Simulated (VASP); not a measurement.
# AgC (P4/mmm) in VASP: notebook

AgC is run at these levels: PBE; tasks: single point, relaxation of cell and atoms.

All numbers are computed with VASP 6.6.1; they aren't measurements. Logs are shortened: lines on timing, memory, paths and dates and some standing lists are left out, and cuts for length are marked.

## (1) The cell of the first run

The structure is tetragonal, space group P4/mmm (No. 123). The conventional cell has a = 3.114 Å, b = 3.114 Å, c = 2.794 Å, α = 90.00°, β = 90.00°, γ = 90.00°. Ag (site symmetry 4/mmm) has 4 C at 2.20 Å and 2 Ag at 2.79 Å within 2.9 Å. Within 2.9 Å of C (site symmetry 4/mmm) lie 4 Ag at 2.20 Å and 2 C at 2.79 Å.

## (2) Single point, PBE

INCAR reads:

```
SYSTEM = AgC
ALGO = Normal ; EDIFF = 1E-7
ENCUT = 520 ; GGA = PE
ISIF = 2 ; ISMEAR = 1
LASPH = .True. ; LCHARG = .True.
LELF = .True. ; LREAL = .False.
LVHAR = .True. ; LWAVE = .False.
NBANDS = 14 ; NELM = 60
PREC = Accurate ; SIGMA = 0.2
```

KPOINTS reads:

```
k-points
0
Gamma
  16 16 16
  0 0 0
```

POSCAR reads:

```
AgC
1.0
    3.1138132693      0.0000000000      0.0000000000
    0.0000000000      3.1138132693      0.0000000000
    0.0000000000      0.0000000000      2.7937110251
Ag C
1 1
Direct
    0.0000000000      0.0000000000      0.1450000000
    0.5000000000      0.5000000000      0.1450000000
```

Potentials or basis: VASP PAW PBE potentials, release 64 (Ag, C).

The run is started by

```
> cat potpaw_PBE.64/Ag/POTCAR potpaw_PBE.64/C/POTCAR > POTCAR
> mpirun -np 1 vasp_std > vasp.out
```

OUTCAR:

```text
SYSTEM = AgC
   EDIFF = 1E-7
   ENCUT = 520
   GGA = PE
   ISIF = 2
   ISMEAR = 1
   LASPH = .True.
   LREAL = .False.
   NELM = 60
   PREC = Accurate

 ion  position               nearest neighbor table
   1  0.000  0.000  0.145-   2 2.20   2 2.20   2 2.20   2 2.20
   2  0.500  0.500  0.145-   1 2.20   1 2.20   1 2.20   1 2.20

  LATTYP: Found a simple tetragonal cell.
 ALAT       =     3.1138132693
 C/A-ratio  =     0.8971992806

  Lattice vectors:

 A1 = (   3.1138132693,   0.0000000000,   0.0000000000)
 A2 = (   0.0000000000,   3.1138132693,   0.0000000000)
 A3 = (   0.0000000000,   0.0000000000,   2.7937110251)

Analysis of symmetry for initial positions (statically):
=====================================================================
 Subroutine PRICEL returns:
 Original cell was already a primitive cell.

 Routine SETGRP: Setting up the symmetry group for a
 simple tetragonal supercell.

 Subroutine GETGRP returns: Found 16 space group operations
 (whereof  8 operations were pure point group operations)
 out of a pool of 16 trial point group operations.

The static configuration has the point symmetry C_4v.
 The point group associated with its full space group is D_4h.

Analysis of symmetry for dynamics (positions and initial velocities):
=====================================================================
 Subroutine PRICEL returns:
 Original cell was already a primitive cell.

 Routine SETGRP: Setting up the symmetry group for a
 simple tetragonal supercell.

 Subroutine GETGRP returns: Found 16 space group operations
 (whereof  8 operations were pure point group operations)
 out of a pool of 16 trial point group operations.

The dynamic configuration has the point symmetry C_4v.
 The point group associated with its full space group is D_4h.

 Subroutine INISYM returns: Found 16 space group operations
 (whereof  8 operations are pure point group operations),
 and found     1 'primitive' translations

----------------------------------------------------------------------------------------

                                     Primitive cell

  volume of cell :      27.0874

  direct lattice vectors                    reciprocal lattice vectors
     3.113813269  0.000000000  0.000000000     0.321149637  0.000000000  0.000000000
     0.000000000  3.113813269  0.000000000     0.000000000  0.321149637  0.000000000
     0.000000000  0.000000000  2.793711025     0.000000000  0.000000000  0.357946828

  length of vectors
     3.113813269  3.113813269  2.793711025     0.321149637  0.321149637  0.357946828

  position of ions in fractional coordinates (direct lattice)
     0.000000000  0.000000000  0.145000000
     0.500000000  0.500000000  0.145000000

  ion indices of the primitive-cell ions
   primitive index   ion index
                 1           1
                 2           2

----------------------------------------------------------------------------------------

 KPOINTS: k-points

Automatic generation of k-mesh.
 Grid dimensions read from file:
 generate k-points for:   16   16   16

 Generating k-lattice:

  Cartesian coordinates                     Fractional coordinates (reciprocal lattice)
     0.020071852  0.000000000  0.000000000     0.062500000  0.000000000  0.000000000
     0.000000000  0.020071852  0.000000000     0.000000000  0.062500000  0.000000000
     0.000000000  0.000000000  0.022371677     0.000000000  0.000000000  0.062500000

  Length of vectors
     0.020071852  0.020071852  0.022371677

  Shift w.r.t. Gamma in fractional coordinates (k-lattice)
     0.000000000  0.000000000  0.000000000

 Subroutine IBZKPT returns following result:
 ===========================================

 Found    405 irreducible k-points:

 Following reciprocal coordinates:
            Coordinates               Weight
  0.000000  0.000000  0.000000      1.000000
  0.062500  0.000000  0.000000      4.000000
  0.125000  0.000000  0.000000      4.000000
  0.187500  0.000000  0.000000      4.000000
  0.250000  0.000000  0.000000      4.000000
  0.312500  0.000000  0.000000      4.000000
[... 16 lines left out ...]
  0.437500  0.125000  0.000000      8.000000
  0.500000  0.125000  0.000000      4.000000
 [... further k-points ...]
   k-points           NKPTS =    405   k-points in BZ     NKDIM =    405   number of bands    NBANDS=     14
   number of dos      NEDOS =    301   number of ions     NIONS =      2
   total plane-waves  NPLWV =  13824
   dimension x,y,z NGX =    24 NGY =   24 NGZ =   24
   dimension x,y,z NGXF=    48 NGYF=   48 NGZF=   48
   ions per type =               1   1
   NGX,Y,Z   is equivalent  to a cutoff of  12.81, 12.81, 14.28 a.u.
   NGXF,Y,Z  is equivalent  to a cutoff of  25.63, 25.63, 28.56 a.u.
 SYSTEM =  AgC
   PREC   = accura    normal or accurate (medium, high low for compatibility)
   ISTART =      0    job   : 0-new  1-cont  2-samecut
   ICHARG =      2    charge: 1-file 2-atom 10-const
   ISPIN  =      1    spin polarized calculation?
   LNONCOLLINEAR =      F non collinear calculations
   LSORBIT =      F    spin-orbit coupling
   LASPH  =      T    aspherical Exc in radial PAW
   ENCUT  =  520.0 eV  38.22 Ry    6.18 a.u.   5.79  5.79  5.19*2*pi/ulx,y,z
   NELM   =     60;   NELMIN=  2; NELMDL= -5     # of ELM steps
   EDIFF  = 0.1E-06   stopping-criterion for ELM
   LREAL  =      F    real-space projection
   EDIFFG = 0.1E-05   stopping-criterion for IOM
   NSW    =      0    number of steps for IOM
   IBRION =     -1    ionic relax: 0-MD 1-quasi-New 2-CG
   NFREE  =      0    steps in history (QN), initial steepest desc. (CG)
   ISIF   =      2    stress and relaxation
   ISYM   =      2    0-nonsym 1-usesym 2-fastsym
   POTIM  = 0.5000    time-step for ionic-motion
   TEBEG  =    0.0;   TEEND  =   0.0 temperature during run
   PSTRESS=    0.0 pullay stress
   NELECT =      15.0000    total number of electrons
   NUPDOWN=      -1.0000    fix difference up-down
   EMIN   =  10.00;   EMAX   =-10.00  energy-range for DOS
   EFERMI =   0.00;   METHOD = LEGACY
   ISMEAR =     1;   SIGMA  =   0.20  broadening in eV -4-tet -1-fermi 0-gaus
   EFERMI_NEDOS =   21; number of points for ismear=-14 and -15
   IALGO  =     38    algorithm
   IMIX   =      4    mixing-type and parameters
     AMIX     =   0.40;   BMIX     =  1.00
     AMIX_MAG =   1.60;   BMIX_MAG =  1.00
  volume/ion in A,a.u.               =      13.54        91.40
  Fermi-wavevector in a.u.,A,eV,Ry     =   1.344362  2.540477 24.589952  1.807310
  Thomas-Fermi vector in A             =   2.472362
   LORBIT       =      0    0 simple, 1 ext, 2 COOP (PROOUT), +10 PAW based schemes
   GGA     = PE    functional components
   LHFCALC =     F    Hartree Fock is set to
   AEXX    =    0.0000 exact exchange contribution
   IVDW    =     0    specifies the selected vdW correction
   LEPSILON=     F    determine dielectric tensor
   LRPA    =     F    only Hartree local field effects (RPA)
 non-spin polarized calculation
 Methfessel and Paxton  Order N= 1 SIGMA  =   0.20
  energy-cutoff  :      520.00
  volume of cell :       27.09
 maximum number of plane-waves:       746
 NGX is ok and might be reduce to    24
   NGX = 11   NGY = 11   NGZ = 11

 number of electron      15.0000006 magnetization

 Free energy of the ion-electron system (eV)
  ---------------------------------------------------
  ext. energy  EPLUGINS =         0.00000000
  ---------------------------------------------------
  free energy    TOTEN  =        -7.35976998 eV

  energy without entropy =       -7.35856139  energy(sigma->0) =       -7.35936712

 E-fermi :   6.5468     XC(G=0): -11.6193

 val. band max:        6.5438186706   @ k =   0.1875   0.1875   0.3750
 cond. band min:       6.5477918413   @ k =   0.0625   0.0000   0.3125
 fundamental gap:      0.0039731707
 Fermi energy:         6.5467762172

 k-point     1 :       0.0000    0.0000    0.0000
  band No.  band energies     occupation
      1      -5.8843      2.00000
      2       0.4925      2.00000
      3       0.5741      2.00000
      4       1.8090      2.00000
      5       2.6349      2.00000
      6       2.6349      2.00000
      7       6.0618      2.00322
      8       6.0618      2.00322
      9       8.3081     -0.00000
     10      11.0359      0.00000
     11      19.3636      0.00000
     12      20.5182      0.00000
     13      21.9399      0.00000
     14      21.9399      0.00000

 k-point     2 :       0.0625    0.0000    0.0000
  band No.  band energies     occupation
      1      -5.8324      2.00000
      2       0.4983      2.00000
      3       0.5788      2.00000
      4       1.6950      2.00000
      5       2.6069      2.00000
      6       2.6367      2.00000
      7       5.8452      2.00001
      8       6.2446      2.05433
      9       8.3569     -0.00000
     10      11.2572      0.00000
     11      19.0925      0.00000
     12      20.4419      0.00000
     13      21.8670      0.00000
     14      22.2994      0.00000

 k-point     3 :       0.1250    0.0000    0.0000
  band No.  band energies     occupation
      1      -5.6789      2.00000
      2       0.5049      2.00000
      3       0.5910      2.00000
      4       1.4085      2.00000
      5       2.5293      2.00000
      6       2.6420      2.00000
      7       5.3181      2.00000
      8       6.7334     -0.03349
      9       8.4950     -0.00000
     10      11.8003      0.00000
     11      18.4509      0.00000
     12      20.3784      0.00000
     13      21.6410      0.00000
     14      23.0579      0.00000
[... 324 lines left out ...]
 k-point    23 :       0.4375    0.1250    0.0000
  band No.  band energies     occupation
      1      -4.0746      2.00000
      2      -0.4626      2.00000
      3       0.3470      2.00000
      4       0.7715      2.00000
      5       2.0581      2.00000
      6       2.6211      2.00000
      7       3.5791      2.00000
      8       9.1525     -0.00000
      9       9.4692     -0.00000
     10      14.5221      0.00000
     11      14.9936      0.00000
     12      18.6763      0.00000
     13      20.7721      0.00000
     14      22.7831      0.00000

 k-point    24 :       0.5000    0.1250    0.0000
  band No.  band energies     occupation
      1      -3.9785      2.00000
      2      -0.5234      2.00000
      3       0.2852      2.00000
      4       0.7786      2.00000
      5       2.0382      2.00000
      6       2.6239      2.00000
      7       3.5317      2.00000
      8       9.3320     -0.00000
      9       9.5075     -0.00000
     10      14.5963      0.00000
     11      14.7644      0.00000
     12      18.6632      0.00000
     13      20.7416      0.00000
     14      22.6971      0.00000

 [... further k-points ...]

------------------------ aborting loop because EDIFF is reached ----------------------------------------

  FORCE on cell =-STRESS in cart. coord.  units (eV):
  Direction    XX          YY          ZZ          XY          YZ          ZX
  --------------------------------------------------------------------------------------
  -------------------------------------------------------------------------------------
  Total        0.0101878      0.0101878     -0.0331470      0.0000000      0.0000000      0.0000000
  in kB        0.6025933      0.6025933     -1.9605977      0.0000000      0.0000000      0.0000000
  external PRESSURE =      -0.2518037 kB  Pullay stress =       0.0000000 kB

 VOLUME and BASIS-vectors are now :
 -----------------------------------------------------------------------------
  energy-cutoff  :      520.00
  volume of cell :       27.09
      direct lattice vectors                 reciprocal lattice vectors
     3.113813269  0.000000000  0.000000000     0.321149637  0.000000000  0.000000000
     0.000000000  3.113813269  0.000000000     0.000000000  0.321149637  0.000000000
     0.000000000  0.000000000  2.793711025     0.000000000  0.000000000  0.357946828

 POSITION                                       TOTAL-FORCE (eV/Angst)
 -----------------------------------------------------------------------------------
      0.00000      0.00000      0.40509         0.000000      0.000000     -0.000000
      1.55691      1.55691      0.40509         0.000000      0.000000      0.000000
 -----------------------------------------------------------------------------------
    total drift:                                0.000000     -0.000000     -0.000001

  FREE ENERGIE OF THE ION-ELECTRON SYSTEM (eV)
  ---------------------------------------------------
  free  energy   TOTEN  =        -7.3597699833 eV

  energy  without entropy=       -7.3585613947  energy(sigma->0) =       -7.35936712
```

Run time: 33 s. Hardware: 1 thread of Intel Xeon 6975P-C (Granite Rapids), shared host; peak memory 0.27 GiB.

What came out:

```yaml
Free_energy: -7.3598 eV
Pressure: 0.0 GPa
Band_gap_on_the_k_mesh: zero (an odd number of electrons rules out a gap without spin polarisation)
```

Stress tensor (GPa, compression positive):
```
 0.06  0.00  0.00
 0.00  0.06  0.00
 0.00  0.00 -0.20
```

[end of part 1 of 2]
